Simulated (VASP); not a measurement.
# Settings for CH₂IBr: self-consistent run

CH₂IBr, molecule in box, 5 atoms in the cell. MS2; PAW potentials Br, C, I, H (PBE set). VASP 6.6.1. The cell is changed on purpose: last atom moved by 0.05 Å along z.

Wanted: energy within 0.5 meV/atom; forces within 0.003 eV/Å.

What the run is for: forces; Accuracy asked: tight.

POSCAR:
```
H2CIBr
1.0
   13.0000000000      0.0000000000      0.0000000000
    0.0000000000     11.0000000000      0.0000000000
    0.0000000000      0.0000000000     12.0000000000
Br C I H
1 1 1 2
Direct
    0.3766923100      0.4773090900      0.5308750000
    0.5178615400      0.4930181800      0.4861666700
    0.6253076900      0.4147454500      0.5988166700
    0.5355769200      0.5890727300      0.4801916700
    0.5270846200      0.4471636400      0.4110166700
```

The series start from Plane-wave cutoff (eV): 520; Aspherical gradient terms in the spheres (LASPH): yes; Projection operators (LREAL): Auto, ROPT -0.00025; Kinetic-energy density mixed (LMIXTAU): LMIXTAU=True; Support grid and gradient cutoff: ADDGRID=False GGA_COMPAT=False. Each series keeps the choices made before it, and each single choice may use up half of a tolerance.

## Plane-wave cutoff (eV)

| Plane-wave cutoff (eV) | Energy less reference (meV/atom) | Forces, largest deviation (eV/Å) | SCF iterations | Time (s) |
|---|---|---|---|---|
| 400 | 4.47 | 0.0612 | 28 | 167 |
| 460 | 3.12 | 0.0279 | 28 | 181 |
| 520 | 2.43 | 0.0172 | 31 | 249 |
| 600 | 1.23 | 0.0158 | 31 | 309 |
| 720 (reference) | 0.00 | 0.0000 | 60 | 878 |

Chosen: 720; the next looser run is off by more than half of the tolerance, so convergence isn't shown beyond this value.

## Aspherical gradient terms in the spheres (LASPH)

| Aspherical gradient terms in the spheres (LASPH) | Energy less reference (meV/atom) | Forces, largest deviation (eV/Å) | SCF iterations | Time (s) |
|---|---|---|---|---|
| yes | 0.00 | 0.0000 | 60 | 878 |
| no | 29.04 | 0.1467 | 60 | 850 |

Chosen: yes; no other choice that stays within half of the tolerance saves 30 % of the time.

## Projection operators (LREAL)

| Projection operators (LREAL) | Energy less reference (meV/atom) | Forces, largest deviation (eV/Å) | SCF iterations | Time (s) |
|---|---|---|---|---|
| Auto, ROPT -0.005 | -0.31 | 0.1170 | 60 | 956 |
| Auto, ROPT -0.002 | -0.67 | 0.0311 | 60 | 847 |
| Auto, ROPT -0.001 | -0.40 | 0.0184 | 60 | 819 |
| Auto, ROPT -0.0005 | -0.05 | 0.0103 | 60 | 852 |
| Auto, ROPT -0.00025 | -0.27 | 0.0091 | 60 | 878 |
| Auto, ROPT -0.0001 | -0.23 | 0.0022 | 60 | 858 |
| False (reference) | 0.00 | 0.0000 | 60 | 870 |

Chosen: False; the one before it in the list is off by more than half of the tolerance.

A joint check of all choices isn't shown.

## The input

INCAR:
```
ADDGRID = False
ALGO = Normal
EDIFF = 1E-6
EFERMI = MIDGAP
ENCUT = 720
GGA_COMPAT = False
ISIF = 0
ISMEAR = 0
LASPH = True
LCHARG = False
LMIXTAU = True
LREAL = False
LWAVE = False
METAGGA = MS2
NELM = 120
NELMDL = -8
PREC = Accurate
SIGMA = 0.03
```

KPOINTS:
```
k-points
0
Gamma
  1 1 1
```

Commands:
```
cat potpaw_PBE.64/Br/POTCAR potpaw_PBE.64/C/POTCAR potpaw_PBE.64/I/POTCAR potpaw_PBE.64/H/POTCAR > POTCAR
mpirun -np 1 vasp_gam > vasp.out
```

The chosen input took VASP 6.6.1 870 s on 1 core (Intel Xeon Platinum 8488C (Sapphire Rapids)), a shared host.

## An input that fails: damping step far too long

It ran out of time.

Changes against the starting input:
```
- ALGO = Normal
- NELM = 120
+ ALGO = Damped
+ NELM = 60
+ TIME = 2.0
```
